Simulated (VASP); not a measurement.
Level of theory: r2SCAN+rVV10, VASP's PBE PAW potentials (set 64) (plane waves; VASP 6.6.1).

Input for VASP

File KPOINTS:
```
Automatic
0
gamma
 14 14 7
0 0 0
```

INCAR:
```
! general
SYSTEM   = Zn
PREC     = Accurate
ENCUT    = 400
LREAL    = .FALSE.
LASPH    = .TRUE.

! electronic loop
EDIFF    = 1E-6
NELM     = 100
ALGO     = Normal
LMAXMIX  = 4
LMIXTAU  = .TRUE.

! smearing
ISMEAR   = 1
SIGMA    = 0.1

! functional
METAGGA  = R2SCAN
LUSE_VDW = .TRUE.
BPARAM   = 11.95
CPARAM   = 0.0093

! ions
IBRION   = 2
NSW      = 60
ISIF     = 3
EDIFFG   = -0.01

! output
LWAVE    = .FALSE.
LCHARG   = .FALSE.
```

### POSCAR
```
Zn
1.0
  2.6370234586   0.0000000000   0.0000000000
 -1.3185117293   2.2837293456   0.0000000000
  0.0000000000   0.0000000000   4.6470175982
Zn
2
Direct
  0.3333330000   0.6666670000   0.2500000000
  0.6666670000   0.3333330000   0.7500000000
```

POTCAR, in this order: Zn (PBE.64 set). Program: vasp_std.

What VASP printed:

### OSZICAR
```
       N       E                     dE             d eps       ncg     rms          rms(c)
DAV:   1     0.691383788434E+02    0.69138E+02   -0.11433E+04  3136   0.212E+03
DAV:   2    -0.176602306465E+02   -0.86799E+02   -0.85793E+02  3136   0.282E+02
DAV:   3    -0.201403196557E+02   -0.24801E+01   -0.24767E+01  3760   0.604E+01
DAV:   4    -0.201470834020E+02   -0.67637E-02   -0.67635E-02  3720   0.321E+00
DAV:   5    -0.201470936589E+02   -0.10257E-04   -0.10257E-04  3752   0.100E-01    0.492E+00
DAV:   6    -0.175762997101E+02    0.25708E+01   -0.27962E+00  3080   0.375E+01    0.466E+00
DAV:   7    -0.170394815523E+02    0.53682E+00   -0.24657E-01  3656   0.988E+00    0.240E+00
DAV:   8    -0.171172086645E+02   -0.77727E-01   -0.92237E-02  3512   0.370E+00    0.379E-01
DAV:   9    -0.171193831325E+02   -0.21745E-02   -0.22023E-02  3224   0.168E+00    0.161E-01
DAV:  10    -0.171204705344E+02   -0.10874E-02   -0.13240E-02  3832   0.204E+00    0.974E-02
DAV:  11    -0.171199361441E+02    0.53439E-03   -0.10881E-02  3256   0.803E-01    0.755E-02
DAV:  12    -0.171199624639E+02   -0.26320E-04   -0.48250E-04  3376   0.225E-01    0.896E-02
DAV:  13    -0.171222296057E+02   -0.22671E-02   -0.91832E-04  3200   0.369E-01    0.169E-02
DAV:  14    -0.171225010953E+02   -0.27149E-03   -0.13043E-04  3480   0.111E-01    0.106E-02
DAV:  15    -0.171225071385E+02   -0.60432E-05   -0.15591E-05  3536   0.498E-02    0.764E-03
DAV:  16    -0.171225040076E+02    0.31309E-05   -0.23692E-06  2576   0.299E-02    0.160E-03
DAV:  17    -0.171225021146E+02    0.18930E-05   -0.70257E-07  2224   0.907E-03    0.683E-04
DAV:  18    -0.171225014276E+02    0.68700E-06   -0.52047E-08  1696   0.271E-03
   1 F= -.17122501E+02 E0= -.17122445E+02  d E =-.171225E+02
       N       E                     dE             d eps       ncg     rms          rms(c)
DAV:   1    -0.171267354928E+02   -0.42334E-02   -0.57329E-02  3424   0.399E+00    0.446E-01
DAV:   2    -0.171234971830E+02    0.32383E-02   -0.10629E-02  3760   0.237E+00    0.187E-01
DAV:   3    -0.171229498849E+02    0.54730E-03   -0.23644E-04  3488   0.315E-01    0.977E-02
DAV:   4    -0.171227326999E+02    0.21718E-03   -0.30143E-04  4352   0.277E-01    0.975E-03
DAV:   5    -0.171227574789E+02   -0.24779E-04   -0.67424E-05  3200   0.100E-01    0.701E-03
DAV:   6    -0.171227616276E+02   -0.41487E-05   -0.10059E-06  2928   0.123E-02    0.324E-03
DAV:   7    -0.171227553946E+02    0.62329E-05   -0.73065E-07  1800   0.134E-02    0.772E-04
DAV:   8    -0.171227591814E+02   -0.37868E-05   -0.17356E-07  1624   0.559E-03    0.210E-04
DAV:   9    -0.171227586850E+02    0.49635E-06   -0.15495E-08  1624   0.165E-03
   2 F= -.17122759E+02 E0= -.17122705E+02  d E =-.257257E-03
       N       E                     dE             d eps       ncg     rms          rms(c)
DAV:   1    -0.171227589798E+02    0.20162E-06   -0.19303E-06  1824   0.239E-02    0.278E-03
DAV:   2    -0.171227596857E+02   -0.70596E-06   -0.58702E-07  1608   0.170E-02
   3 F= -.17122760E+02 E0= -.17122706E+02  d E =-.258258E-03
       N       E                     dE             d eps       ncg     rms          rms(c)
DAV:   1    -0.171234247323E+02   -0.66575E-03   -0.89809E-03  3304   0.166E+00    0.181E-01
DAV:   2    -0.171227722995E+02    0.65243E-03   -0.17675E-03  3624   0.971E-01    0.739E-02
DAV:   3    -0.171227335650E+02    0.38735E-04   -0.35109E-05  3408   0.117E-01    0.388E-02
DAV:   4    -0.171226981996E+02    0.35365E-04   -0.52211E-05  3968   0.107E-01    0.458E-03
DAV:   5    -0.171227148974E+02   -0.16698E-04   -0.74121E-06  3288   0.326E-02    0.295E-03
DAV:   6    -0.171227172239E+02   -0.23265E-05   -0.75779E-07  2152   0.616E-03    0.120E-03
DAV:   7    -0.171227226651E+02   -0.54411E-05   -0.21996E-07  1592   0.647E-03    0.367E-04
DAV:   8    -0.171227208315E+02    0.18336E-05   -0.30465E-08  1568   0.279E-03    0.159E-04
DAV:   9    -0.171227209450E+02   -0.11346E-06   -0.32206E-09  1584   0.786E-04
   4 F= -.17122721E+02 E0= -.17122659E+02  d E =0.387407E-04
```

### OUTCAR
```
------------------------ aborting loop because EDIFF is reached ----------------------------------------
  FORCE on cell =-STRESS in cart. coord.  units (eV):
  Direction    XX          YY          ZZ          XY          YZ          ZX
  --------------------------------------------------------------------------------------
  Total       -0.0169015     -0.0169015      0.0017247      0.0000000      0.0000000      0.0000000
  in kB       -0.9692341     -0.9692341      0.0989054      0.0000000      0.0000000      0.0000000
  external PRESSURE =      -0.6131876 kB  Pullay stress =       0.0000000 kB
  volume of cell :       27.94
      direct lattice vectors                 reciprocal lattice vectors
     2.639304183 -0.000000000 -0.000000000     0.378887741  0.218750935  0.000000000
    -1.319652092  2.285704511 -0.000000000     0.000000000  0.437501871  0.000000000
    -0.000000000 -0.000000000  4.631236238     0.000000000  0.000000000  0.215925068
 POSITION                                       TOTAL-FORCE (eV/Angst)
 -----------------------------------------------------------------------------------
     -0.00000      1.52380      1.15781        -0.000000     -0.000000      0.000000
      1.31965      0.76190      3.47343         0.000000      0.000000     -0.000000
 -----------------------------------------------------------------------------------
    total drift:                               -0.000053      0.000031      0.000004
  FREE ENERGIE OF THE ION-ELECTRON SYSTEM (eV)
  ---------------------------------------------------
  free  energy   TOTEN  =       -17.1227209450 eV

  energy  without entropy=      -17.1225349412  energy(sigma->0) =      -17.12265894

 reached required accuracy - stopping structural energy minimisation
```
(Selected blocks of OUTCAR.)

File CONTCAR:
```
Zn
   1.00000000000000
     2.6393041833676882   -0.0000000000000000   -0.0000000000000000
    -1.3196520916838441    2.2857045112918595   -0.0000000000000000
    -0.0000000000000000   -0.0000000000000000    4.6312362375672604
  Zn
     2
Direct
     0.3333330000000032    0.6666669999999968    0.2500000000000000
     0.6666669999999968    0.3333330000000032    0.7500000000000000
```

OUTCAR:
```
 val. band max:        3.5821319012   @ k =   0.3571   0.2857   0.4286

 cond. band min:       3.6315680159   @ k =   0.3571   0.2857   0.4286


 Fermi energy:         3.6251391121

 k-point     1 :       0.0000    0.0000    0.0000
  band No.  band energies     occupation
      1      -8.0019      2.00000
      2      -5.6499      2.00000
      3      -4.7739      2.00000
      4      -4.5838      2.00000
      5      -4.5838      2.00000
      6      -4.5055      2.00000
      7      -4.5055      2.00000
      8      -4.2206      2.00000
      9      -4.2205      2.00000
     10      -3.9010      2.00000
     11      -3.9009      2.00000
     12      -0.3947      2.00000
     13       1.2968      2.00000
     14      20.9931      0.00000
     15      21.9375      0.00000
     16      21.9379      0.00000

 k-point     2 :       0.0714    0.0000    0.0000
  band No.  band energies     occupation
      1      -7.8413      2.00000
      2      -5.5843      2.00000
      3      -4.7674      2.00000
      4      -4.5922      2.00000
      5      -4.5459      2.00000
      6      -4.5221      2.00000
      7      -4.4699      2.00000
      8      -4.2554      2.00000
      9      -4.2381      2.00000
     10      -4.0045      2.00000
     11      -3.8968      2.00000
     12      -0.1196      2.00000
     13       1.3803      2.00000
     14      19.2008      0.00000
     15      20.5086      0.00000
     16      21.1714      0.00000

 k-point     3 :       0.1429    0.0000    0.0000
  band No.  band energies     occupation
      1      -7.3694      2.00000
      2      -5.4164      2.00000
      3      -4.7745      2.00000
      4      -4.6057      2.00000
      5      -4.5240      2.00000
      6      -4.4360      2.00000
      7      -4.3994      2.00000
      8      -4.3680      2.00000
      9      -4.2843      2.00000
     10      -4.1856      2.00000
     11      -3.8878      2.00000
     12       0.6194      2.00000
     13       1.6473      2.00000
...
```

The structure comes from a measured Zn entry (P6_3/mmc) of the Crystallography Open Database, whose conditions weren't checked. This run relaxes it. Symmetry was kept, so distortions that lower it aren't found. The start is the result of an earlier pass.
